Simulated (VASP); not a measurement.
Computed with LDA (Ceperley-Alder, Perdew-Zunger), VASP's LDA PAW potentials (set 64) (plane waves; VASP 6.6.1).

A VASP calculation is set up with these files.

File POSCAR:
```
InBi
1.0
  0.0000000000   3.3984280000   3.3984280000
  3.3984280000   0.0000000000   3.3984280000
  3.3984280000   3.3984280000   0.0000000000
In Bi
1 1
Cartesian
  0.0000000000   0.0000000000   0.0000000000
  1.6992140000   1.6992140000   1.6992140000
```

**KPOINTS**
```
Automatic mesh
0
G
6 6 6
0 0 0
```

**INCAR**
```
# general
SYSTEM   =  InBi
PREC     =  Accurate
ENCUT    =  300
LREAL    =  F
LASPH    =  T

# electronic loop
EDIFF    =  1E-6
NELM     =  100
ALGO     =  Normal
LMAXMIX  =  4

# smearing
ISMEAR   =  0
SIGMA    =  0.1

# ions
ISIF     =  2

# output
LWAVE    =  F
LCHARG   =  F
```

POTCAR, in this order: In_d Bi_d (LDA.64 set). Program: vasp_std.

The resulting files:

File OUTCAR:
```
 ion  position               nearest neighbor table
   1  0.000  0.000  0.000-   2 2.94   2 2.94   2 2.94   2 2.94
   2  0.250  0.250  0.250-   1 2.94   1 2.94   1 2.94   1 2.94
  LATTYP: Found a face centered cubic cell.
 ALAT       =     6.7968560000
 Subroutine PRICEL returns:
 Original cell was already a primitive cell.
 Subroutine GETGRP returns: Found 24 space group operations
The static configuration has the point symmetry T_d .
The dynamic configuration has the point symmetry T_d .
 Subroutine INISYM returns: Found 24 space group operations
 Subroutine IBZKPT returns following result:
 Found     16 irreducible k-points:

 Following reciprocal coordinates:
            Coordinates               Weight
  0.000000  0.000000  0.000000      1.000000
  0.166667  0.000000  0.000000      8.000000
  0.333333  0.000000  0.000000      8.000000
  0.500000  0.000000  0.000000      4.000000
  0.166667  0.166667  0.000000      6.000000
  0.333333  0.166667  0.000000     24.000000
  0.500000  0.166667  0.000000     24.000000
 -0.333333  0.166667  0.000000     24.000000
 -0.166667  0.166667  0.000000     12.000000
...
```

OSZICAR:
```
       N       E                     dE             d eps       ncg     rms          rms(c)
DAV:   1     0.204822436813E+03    0.20482E+03   -0.11210E+04   576   0.126E+03
DAV:   2     0.734653986035E+01   -0.19748E+03   -0.19553E+03   582   0.351E+02
DAV:   3    -0.732225422730E+01   -0.14669E+02   -0.14612E+02   698   0.125E+02
DAV:   4    -0.771554045361E+01   -0.39329E+00   -0.39244E+00   646   0.229E+01
DAV:   5    -0.773754336851E+01   -0.22003E-01   -0.22002E-01   824   0.429E+00    0.290E+00
DAV:   6    -0.765925521912E+01    0.78288E-01   -0.11739E-01   746   0.449E+00    0.159E+00
DAV:   7    -0.763681423430E+01    0.22441E-01   -0.53329E-02   876   0.224E+00    0.301E-01
DAV:   8    -0.763569960637E+01    0.11146E-02   -0.58652E-03   678   0.104E+00    0.115E-01
DAV:   9    -0.763576675556E+01   -0.67149E-04   -0.45055E-04   806   0.247E-01    0.443E-02
DAV:  10    -0.763576795130E+01   -0.11957E-05   -0.39126E-05   870   0.701E-02    0.124E-02
DAV:  11    -0.763577037440E+01   -0.24231E-05   -0.35988E-06   488   0.205E-02    0.525E-03
DAV:  12    -0.763577047033E+01   -0.95933E-07   -0.44358E-07   322   0.808E-03
   1 F= -.76357705E+01 E0= -.76341098E+01  d E =-.332130E-02
```

OUTCAR:
```
------------------------ aborting loop because EDIFF is reached ----------------------------------------
  FORCE on cell =-STRESS in cart. coord.  units (eV):
  Direction    XX          YY          ZZ          XY          YZ          ZX
  --------------------------------------------------------------------------------------
  Total       -1.2332906     -1.2332906     -1.2332906      0.0000000      0.0000000      0.0000000
  in kB      -25.1716568    -25.1716568    -25.1716568      0.0000000      0.0000000      0.0000000
  external PRESSURE =     -25.1716568 kB  Pullay stress =       0.0000000 kB
  volume of cell :       78.50
      direct lattice vectors                 reciprocal lattice vectors
     0.000000000  3.398428000  3.398428000    -0.147126848  0.147126848  0.147126848
     3.398428000  0.000000000  3.398428000     0.147126848 -0.147126848  0.147126848
     3.398428000  3.398428000  0.000000000     0.147126848  0.147126848 -0.147126848
 POSITION                                       TOTAL-FORCE (eV/Angst)
 -----------------------------------------------------------------------------------
      0.00000      0.00000      0.00000        -0.000000     -0.000000     -0.000000
      1.69921      1.69921      1.69921         0.000000      0.000000      0.000000
 -----------------------------------------------------------------------------------
    total drift:                               -0.000000     -0.000000     -0.000000
  FREE ENERGIE OF THE ION-ELECTRON SYSTEM (eV)
  ---------------------------------------------------
  free  energy   TOTEN  =        -7.6357704703 eV

  energy  without entropy=       -7.6324491667  energy(sigma->0) =       -7.63410982
```
(Selected blocks of OUTCAR.)

At this cut-off the stress carries a Pulay error, which pulls relaxed volumes low.

The structure comes from a computed database's InBi entry (F-43m); how it stands against other phases isn't given here. The cell was not relaxed at this level. The run is one of a series of settings (GGA removed, POTCAR In_d Bi_d (LDA.64 set) against the base run), some of them coarse on purpose.
